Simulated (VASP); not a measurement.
Output of a VASP run:

### OUTCAR
```
 ion  position               nearest neighbor table
   1  0.000  0.000  0.000-   2 2.68   2 2.68   2 2.68   2 2.68
   2  0.250  0.250  0.250-   1 2.68   1 2.68   1 2.68   1 2.68
  LATTYP: Found a face centered cubic cell.
 ALAT       =     6.1923912538
 Subroutine PRICEL returns:
 Original cell was already a primitive cell.
 Subroutine GETGRP returns: Found 24 space group operations
The static configuration has the point symmetry T_d .
The dynamic configuration has the point symmetry T_d .
 Subroutine INISYM returns: Found 24 space group operations
 Subroutine IBZKPT returns following result:
 Found     56 irreducible k-points:

 Following reciprocal coordinates:
            Coordinates               Weight
  0.000000  0.000000  0.000000      1.000000
  0.090909  0.000000  0.000000      8.000000
  0.181818  0.000000  0.000000      8.000000
  0.272727  0.000000  0.000000      8.000000
  0.363636  0.000000  0.000000      8.000000
  0.454545  0.000000  0.000000      8.000000
  0.090909  0.090909  0.000000      6.000000
  0.181818  0.090909  0.000000     24.000000
  0.272727  0.090909  0.000000     24.000000
  0.363636  0.090909  0.000000     24.000000
  0.454545  0.090909  0.000000     24.000000
 -0.454545  0.090909  0.000000     24.000000
 -0.363636  0.090909  0.000000     24.000000
 -0.272727  0.090909  0.000000     24.000000
 -0.181818  0.090909  0.000000     24.000000
 -0.090909  0.090909  0.000000     12.000000
  0.181818  0.181818  0.000000      6.000000
  0.272727  0.181818  0.000000     24.000000
  0.363636  0.181818  0.000000     24.000000
  0.454545  0.181818  0.000000     24.000000
 -0.454545  0.181818  0.000000     24.000000
 -0.363636  0.181818  0.000000     24.000000
 -0.272727  0.181818  0.000000     24.000000
 -0.181818  0.181818  0.000000     12.000000
  0.272727  0.272727  0.000000      6.000000
  0.363636  0.272727  0.000000     24.000000
  0.454545  0.272727  0.000000     24.000000
 -0.454545  0.272727  0.000000     24.000000
 -0.363636  0.272727  0.000000     24.000000
 -0.272727  0.272727  0.000000     12.000000
  0.363636  0.363636  0.000000      6.000000
  0.454545  0.363636  0.000000     24.000000
 -0.454545  0.363636  0.000000     24.000000
 -0.363636  0.363636  0.000000     12.000000
  0.454545  0.454545  0.000000      6.000000
 -0.454545  0.454545  0.000000     12.000000
  0.272727  0.181818  0.090909     24.000000
  0.363636  0.181818  0.090909     48.000000
  0.454545  0.181818  0.090909     48.000000
 -0.454545  0.181818  0.090909     48.000000
   k-points           NKPTS =     56   k-points in BZ     NKDIM =     56   number of bands    NBANDS=     13
   number of dos      NEDOS =    601   number of ions     NIONS =      2
   total plane-waves  NPLWV =  46656
   dimension x,y,z NGX =    36 NGY =   36 NGZ =   36
   dimension x,y,z NGXF=    72 NGYF=   72 NGZF=   72
   ions per type =               1   1
   PREC   = accura    normal or accurate (medium, high low for compatibility)
   ISTART =      0    job   : 0-new  1-cont  2-samecut
   ICHARG =      2    charge: 1-file 2-atom 10-const
   ISPIN  =      1    spin polarized calculation?
   LNONCOLLINEAR =      F non collinear calculations
   LSORBIT =      F    spin-orbit coupling
   INIWAV =      1    electr: 0-lowe 1-rand  2-diag
   ENCUT  =  520.0 eV  38.22 Ry    6.18 a.u.   8.14  8.14  8.14*2*pi/ulx,y,z
   NELM   =    100;   NELMIN=  2; NELMDL= -5     # of ELM steps
   EDIFF  = 0.1E-06   stopping-criterion for ELM
   LREAL  =      F    real-space projection
   NLSPLINE    = F    spline interpolate recip. space projectors
   LMAXMIX     =    6 max onsite mixed and CHGCAR
   VOSKOWN=      0    Vosko Wilk Nusair interpolation
   EDIFFG = 0.1E-05   stopping-criterion for IOM
   NSW    =      0    number of steps for IOM
   NBLOCK =      1;   KBLOCK =      1    inner block; outer block
   IBRION =     -1    ionic relax: 0-MD 1-quasi-New 2-CG
...
```

**OSZICAR**
```
       N       E                     dE             d eps       ncg     rms          rms(c)
DAV:   1     0.514619584510E+02    0.51462E+02   -0.87022E+03  1464   0.125E+03
DAV:   2    -0.644493189918E+02   -0.11591E+03   -0.11062E+03  1631   0.284E+02
DAV:   3    -0.695539873679E+02   -0.51047E+01   -0.50823E+01  1731   0.611E+01
DAV:   4    -0.695814086010E+02   -0.27421E-01   -0.27416E-01  1576   0.462E+00
DAV:   5    -0.695815504437E+02   -0.14184E-03   -0.14184E-03  1721   0.316E-01    0.714E+00
DAV:   6    -0.640017158917E+02    0.55798E+01   -0.36171E+00  1476   0.296E+01    0.946E+00
DAV:   7    -0.641457266178E+02   -0.14401E+00   -0.28983E-01  1456   0.653E+00    0.574E+00
DAV:   8    -0.640213061539E+02    0.12442E+00   -0.17537E-01  1526   0.408E+00    0.124E+00
DAV:   9    -0.641487962290E+02   -0.12749E+00   -0.75487E-02  1471   0.265E+00    0.512E-01
DAV:  10    -0.641419308390E+02    0.68654E-02   -0.58845E-03  1506   0.911E-01    0.257E-01
DAV:  11    -0.641475798952E+02   -0.56491E-02   -0.51133E-03  1496   0.769E-01    0.110E-01
DAV:  12    -0.641498076670E+02   -0.22278E-02   -0.14953E-03  1541   0.343E-01    0.557E-02
DAV:  13    -0.641475453968E+02    0.22623E-02   -0.16135E-03  1456   0.396E-01    0.542E-02
DAV:  14    -0.641495169653E+02   -0.19716E-02   -0.38680E-04  1456   0.180E-01    0.217E-02
DAV:  15    -0.641497882837E+02   -0.27132E-03   -0.50721E-04  1466   0.210E-01    0.856E-03
DAV:  16    -0.641499109545E+02   -0.12267E-03   -0.62588E-05  1486   0.805E-02    0.279E-03
DAV:  17    -0.641499185944E+02   -0.76399E-05   -0.30197E-06  1626   0.179E-02    0.227E-03
DAV:  18    -0.641499196646E+02   -0.10701E-05   -0.10468E-06  1481   0.117E-02    0.152E-03
DAV:  19    -0.641499196408E+02    0.23750E-07   -0.15587E-07  1134   0.450E-03
   1 F= -.64149920E+02 E0= -.64149920E+02  d E =0.000000E+00
       N       E                     dE             ncg
       N       E                     dE             ncg
```

File OUTCAR:
```
------------------------ aborting loop because EDIFF is reached ----------------------------------------
  FORCE on cell =-STRESS in cart. coord.  units (eV):
  Direction    XX          YY          ZZ          XY          YZ          ZX
  --------------------------------------------------------------------------------------
  Total       -0.0054289     -0.0054289     -0.0054289      0.0000000      0.0000000     -0.0000000
  in kB       -0.1465223     -0.1465223     -0.1465223      0.0000000      0.0000000     -0.0000000
  external PRESSURE =      -0.1465223 kB  Pullay stress =       0.0000000 kB
  volume of cell :       59.36
      direct lattice vectors                 reciprocal lattice vectors
     0.000000000  3.096195627  3.096195627    -0.161488504  0.161488504  0.161488504
     3.096195627  0.000000000  3.096195627     0.161488504 -0.161488504  0.161488504
     3.096195627  3.096195627  0.000000000     0.161488504  0.161488504 -0.161488504
 POSITION                                       TOTAL-FORCE (eV/Angst)
 -----------------------------------------------------------------------------------
      0.00000      0.00000      0.00000        -0.000000     -0.000000     -0.000000
      1.54810      1.54810      1.54810         0.000000      0.000000      0.000000
 -----------------------------------------------------------------------------------
    total drift:                                0.000000      0.000000      0.000000
  FREE ENERGIE OF THE ION-ELECTRON SYSTEM (eV)
  ---------------------------------------------------
  free  energy   TOTEN  =       -64.1499196408 eV

  energy  without entropy=      -64.1499196408  energy(sigma->0) =      -64.14991964

 total charge

# of ion       s       p       d       tot
------------------------------------------
    1        0.685   0.371   9.394  10.450
    2        1.461   2.335   0.030   3.826
--------------------------------------------------
tot          2.146   2.706   9.424  14.276
```
(Selected blocks of OUTCAR.)

### POSCAR
```
HgSe
1
    0.0000000000     3.0961956269     3.0961956269
    3.0961956269     0.0000000000     3.0961956269
    3.0961956269     3.0961956269     0.0000000000
Hg Se
1 1
Direct
  0.0000000000   0.0000000000   0.0000000000
  0.2500000000   0.2500000000   0.2500000000
```

Q: Reconstruct the remaining input files.

A: Several could match; the one computed here: the input of the run itself, r2SCAN meta-GGA, plane waves, VASP's PBE PAW potentials (set 64).

### KPOINTS_OPT
```
k-points along high-symmetry lines
10
Line-mode
Reciprocal
  0.000000   0.000000   0.000000 ! GAMMA
 -0.500000  -0.500000   0.000000 ! X

 -0.500000  -0.500000   0.000000 ! X
 -0.375000  -0.375000   0.250000 ! U

 -0.375000  -0.000000   0.375000 ! K
  0.000000   0.000000   0.000000 ! GAMMA

  0.000000   0.000000   0.000000 ! GAMMA
  0.000000   0.000000   0.500000 ! L

  0.000000   0.000000   0.500000 ! L
 -0.500000  -0.250000   0.250000 ! W

 -0.500000  -0.250000   0.250000 ! W
 -0.500000  -0.500000   0.000000 ! X
```

KPOINTS:
```
Regular mesh
0
G
 11 11 11
0 0 0
```

INCAR:
```
ALGO = Normal
EDIFF = 1E-7
ENCUT = 520
ISIF = 2
ISMEAR = -5
LASPH = .TRUE.
LCHARG = .FALSE.
LMAXMIX = 6
LMIXTAU = .TRUE.
LORBIT = 11
LREAL = .FALSE.
LWAVE = .FALSE.
METAGGA = R2SCAN
NEDOS = 601
NELM = 100
PREC = Accurate
SYSTEM = HgSe
```

POTCAR, in this order: Hg Se (PBE.64 set). Program: vasp_std.

For a metal the tetrahedron method with Blöchl corrections gives inexact stress and forces.

The compound is HgSe in the zinc blende structure. It was relaxed first, which changed the volume by +6 %.
